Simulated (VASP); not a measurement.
All values below come from PBE GGA, VASP's PBE PAW potentials (set 64) (plane waves; VASP).

Input for VASP

### KPOINTS
```
Automatic mesh
0
Gamma
10 10 6
0 0 0
```

**INCAR**
```
SYSTEM = MnAs
PREC = Accurate
ENCUT = 520
EDIFF = 1E-7
NELM = 100
ALGO = Normal
LREAL = .FALSE.
LASPH = .TRUE.
ISMEAR = 1
SIGMA = 0.1
GGA = PE
LMAXMIX = 4
ISPIN = 2
MAGMOM = 2.9 2.9 -0.1 -0.1
LORBIT = 10
LWAVE = .FALSE.
LCHARG = .FALSE.
ISIF = 4
IBRION = 2
NSW = 30
EDIFFG = -0.01
```

**POSCAR**
```
MnAs
1
    1.8614089913    -3.2240544631     0.0000000000
    1.8614089913     3.2240544631     0.0000000000
    0.0000000000     0.0000000000     5.6086600531
Mn As
2 2
Direct
  0.0000000000   0.0000000000   0.5000000000
  0.0000000000   0.0000000000   0.0000000000
  0.3333330000   0.6666670000   0.2500000000
  0.6666670000   0.3333330000   0.7500000000
```

POTCAR, in this order: Mn_pv As (PBE.64 set). Program: vasp_std.

The resulting files:

OSZICAR:
```
       N       E                     dE             d eps       ncg     rms          rms(c)
DAV:   1     0.341038617237E+03    0.34104E+03   -0.19681E+04  5792   0.153E+03
DAV:   2    -0.101105210497E+02   -0.35115E+03   -0.33922E+03  5645   0.429E+02
DAV:   3    -0.304973468259E+02   -0.20387E+02   -0.19766E+02  6841   0.108E+02
DAV:   4    -0.309780115155E+02   -0.48066E+00   -0.47641E+00  6083   0.154E+01
DAV:   5    -0.309844656450E+02   -0.64541E-02   -0.64518E-02  6487   0.212E+00    0.171E+01
DAV:   6    -0.326604536929E+02   -0.16760E+01   -0.45944E+01  5872   0.674E+01    0.235E+01
DAV:   7    -0.280602752766E+02    0.46002E+01   -0.18799E+01  5732   0.477E+01    0.556E+00
DAV:   8    -0.282268505041E+02   -0.16658E+00   -0.12952E+00  5798   0.606E+00    0.334E+00
DAV:   9    -0.282305804439E+02   -0.37299E-02   -0.25331E-01  6019   0.420E+00    0.150E+00
DAV:  10    -0.282347397207E+02   -0.41593E-02   -0.33247E-02  5850   0.113E+00    0.939E-01
DAV:  11    -0.282372759433E+02   -0.25362E-02   -0.98748E-03  6430   0.878E-01    0.275E-01
DAV:  12    -0.282375506245E+02   -0.27468E-03   -0.13092E-03  6474   0.289E-01    0.652E-02
DAV:  13    -0.282375542112E+02   -0.35868E-05   -0.13358E-04  6136   0.741E-02    0.341E-02
DAV:  14    -0.282375563973E+02   -0.21860E-05   -0.40117E-05  6143   0.526E-02    0.107E-02
DAV:  15    -0.282375547348E+02    0.16624E-05   -0.29543E-06  5754   0.133E-02    0.471E-03
DAV:  16    -0.282375534563E+02    0.12785E-05   -0.62220E-07  6111   0.492E-03    0.174E-03
DAV:  17    -0.282375535128E+02   -0.56487E-07   -0.67525E-08  2917   0.219E-03
   1 F= -.28237554E+02 E0= -.28237415E+02  d E =-.282376E+02  mag=     6.1860
       N       E                     dE             d eps       ncg     rms          rms(c)
DAV:   1    -0.282417271235E+02   -0.41737E-02   -0.11409E-01  5698   0.261E+00    0.447E-01
DAV:   2    -0.282391679060E+02    0.25592E-02   -0.48687E-03  6228   0.741E-01    0.258E-01
DAV:   3    -0.282387259133E+02    0.44199E-03   -0.25353E-03  5984   0.577E-01    0.207E-01
DAV:   4    -0.282383775792E+02    0.34833E-03   -0.86217E-04  6239   0.302E-01    0.571E-02
DAV:   5    -0.282383711486E+02    0.64306E-05   -0.56175E-05  5742   0.559E-02    0.226E-02
DAV:   6    -0.282383733321E+02   -0.21835E-05   -0.59654E-06  6589   0.215E-02    0.999E-03
DAV:   7    -0.282383784517E+02   -0.51196E-05   -0.17053E-06  5913   0.128E-02    0.463E-03
DAV:   8    -0.282383788747E+02   -0.42296E-06   -0.16026E-07  4283   0.414E-03    0.135E-03
DAV:   9    -0.282383787064E+02    0.16829E-06   -0.27176E-08  2832   0.145E-03    0.657E-04
DAV:  10    -0.282383786860E+02    0.20408E-07   -0.71774E-09  2825   0.792E-04
   2 F= -.28238379E+02 E0= -.28238193E+02  d E =-.825173E-03  mag=     6.1931
       N       E                     dE             d eps       ncg     rms          rms(c)
DAV:   1    -0.282467933860E+02   -0.84147E-02   -0.26999E-01  5699   0.402E+00    0.687E-01
DAV:   2    -0.282408526755E+02    0.59407E-02   -0.11988E-02  6232   0.116E+00    0.404E-01
DAV:   3    -0.282397629609E+02    0.10897E-02   -0.62851E-03  5977   0.916E-01    0.323E-01
DAV:   4    -0.282388846079E+02    0.87835E-03   -0.21121E-03  6261   0.464E-01    0.899E-02
DAV:   5    -0.282388785237E+02    0.60842E-05   -0.13992E-04  5729   0.881E-02    0.350E-02
DAV:   6    -0.282388796671E+02   -0.11434E-05   -0.14967E-05  6602   0.335E-02    0.156E-02
DAV:   7    -0.282388879161E+02   -0.82489E-05   -0.40243E-06  5919   0.196E-02    0.712E-03
DAV:   8    -0.282388886453E+02   -0.72921E-06   -0.35195E-07  4770   0.589E-03    0.222E-03
DAV:   9    -0.282388883763E+02    0.26902E-06   -0.60712E-08  2828   0.213E-03    0.102E-03
DAV:  10    -0.282388883717E+02    0.46102E-08   -0.16233E-08  2821   0.122E-03
   3 F= -.28238888E+02 E0= -.28238607E+02  d E =-.133486E-02  mag=     6.2066
```

OUTCAR:
```
------------------------ aborting loop because EDIFF is reached ----------------------------------------
  FORCE on cell =-STRESS in cart. coord.  units (eV):
  Direction    XX          YY          ZZ          XY          YZ          ZX
  --------------------------------------------------------------------------------------
  Total       -1.1887420     -1.1887417     -1.1897881      0.0000000     -0.0000000      0.0000000
  in kB      -28.2920818    -28.2920739    -28.3169791      0.0000000     -0.0000000      0.0000000
  external PRESSURE =     -28.3003783 kB  Pullay stress =       0.0000000 kB
  volume of cell :       67.32
      direct lattice vectors                 reciprocal lattice vectors
     1.868394322 -3.236153442  0.000000000     0.267609462 -0.154504417 -0.000000000
     1.868394322  3.236153442  0.000000000     0.267609462  0.154504417 -0.000000000
     0.000000000 -0.000000000  5.566800409     0.000000000  0.000000000  0.179636403
 POSITION                                       TOTAL-FORCE (eV/Angst)
 -----------------------------------------------------------------------------------
      0.00000     -0.00000      2.78340         0.000000     -0.000000      0.000000
      0.00000      0.00000      0.00000         0.000000     -0.000000      0.000000
      1.86839      1.07872      1.39170         0.000000     -0.000000      0.000000
      1.86839     -1.07872      4.17510        -0.000000      0.000000     -0.000000
 -----------------------------------------------------------------------------------
    total drift:                                0.000000      0.000000      0.000000
  FREE ENERGIE OF THE ION-ELECTRON SYSTEM (eV)
  ---------------------------------------------------
  free  energy   TOTEN  =       -28.2388883717 eV

  energy  without entropy=      -28.2380444469  energy(sigma->0) =      -28.23860706

 total charge

# of ion       s       p       d       tot
------------------------------------------
    1        0.285   6.245   5.063  11.593
    2        0.285   6.245   5.063  11.593
    3        1.226   1.509   0.050   2.786
    4        1.226   1.509   0.050   2.786
--------------------------------------------------
tot          3.021  15.509  10.227  28.757

 magnetization (x)

# of ion       s       p       d       tot
------------------------------------------
    1        0.036   0.025   3.102   3.163
    2        0.036   0.025   3.102   3.163
    3        0.009  -0.142   0.008  -0.124
    4        0.009  -0.142   0.008  -0.124
--------------------------------------------------
tot          0.090  -0.233   6.221   6.078

 reached required accuracy - stopping structural energy minimisation
```
(Selected blocks of OUTCAR.)

### CONTCAR
```
MnAs
   1.00000000000000
     1.8683943218888508   -3.2361534422298575    0.0000000000000000
     1.8683943218888508    3.2361534422298575    0.0000000000000000
     0.0000000000000000   -0.0000000000000000    5.5668004089453449
  Mn              As
     2     2
Direct
     0.0000000000000000    0.0000000000000000    0.5000000000000000
     0.0000000000000000    0.0000000000000000    0.0000000000000000
     0.3333330000000032    0.6666669999999968    0.2500000000000000
     0.6666669999999968    0.3333330000000032    0.7500000000000000
```

The compound is MnAs in the NiAs type structure. This cell is one point of a volume scan, at 1.06 of the reference volume. Symmetry was kept, so distortions that lower it aren't found.
